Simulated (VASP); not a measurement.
An input for Quantum ESPRESSO's pw.x (written as the equivalent of a VASP run, and not itself run):

```
&CONTROL
  calculation = 'scf'
  pseudo_dir = './pseudo'
  outdir = './out'
  tprnfor = .true.
  tstress = .true.
/
&SYSTEM
  ibrav = 0
  nat = 5
  ntyp = 3
  ecutwfc = 84
  occupations = 'smearing'
  smearing = 'gaussian'
  degauss = 0.000735
  input_dft = 'pbe'
/
&ELECTRONS
  conv_thr = 7.3e-08
  electron_maxstep = 100
/
ATOMIC_SPECIES
  Ti 47.867 Ti.upf
  Pb 207.200 Pb.upf
  O 15.999 O.upf
CELL_PARAMETERS angstrom
     3.8896690    0.0000000    0.0000000
     0.0000000    3.8896690    0.0000000
     0.0000000    0.0000000    3.8896690
ATOMIC_POSITIONS crystal
  Ti   0.5000000  0.5000000  0.5000000
  Pb   0.0000000  0.0000000  0.0000000
  O    0.5000000  0.0000000  0.5000000
  O    0.0000000  0.5000000  0.5000000
  O    0.5000000  0.5000000  0.0000000
K_POINTS automatic
  6 6 6 0 0 0
```

Problem. Translate this input to VASP (INCAR, KPOINTS, POSCAR, choice of POTCAR).

Solution. Several could match; the one computed here: 
KPOINTS:
```
Automatic mesh
0
Gamma
6 6 6
0 0 0
```

POSCAR:
```
TiPbO3
1
    3.8896690000     0.0000000000     0.0000000000
    0.0000000000     3.8896690000     0.0000000000
    0.0000000000     0.0000000000     3.8896690000
Ti Pb O
1 1 3
Direct
  0.5000000000   0.5000000000   0.5000000000
  0.0000000000   0.0000000000   0.0000000000
  0.5000000000   0.0000000000   0.5000000000
  0.0000000000   0.5000000000   0.5000000000
  0.5000000000   0.5000000000   0.0000000000
```

### INCAR
```
ALGO  =  Normal
EDIFF  =  1E-6
ENCUT  =  400
GGA  =  PE
ISIF  =  2
ISMEAR  =  0
LASPH  =  T
LCHARG  =  F
LMAXMIX  =  4
LREAL  =  F
LWAVE  =  F
NELM  =  100
PREC  =  Accurate
SIGMA  =  0.01
SYSTEM  =  TiPbO3
```

POTCAR, in this order: Ti_sv Pb_d O (PBE.64 set). Program: vasp_std.

The two are equivalent in intent, not identical: the potentials are each code's own (VASP's PAW set, PseudoDojo norm-conserving files in pw.x), so ENCUT and ecutwfc are chosen apart and not converted; conv_thr bounds pw.x's estimated SCF error, while EDIFF bounds the energy change between steps.

The structure comes from a computed database's TiPbO3 entry (Pm-3m); how it stands against other phases isn't given here. The cell was not relaxed at this level, and its volume differs by -5.9 % from the start's.
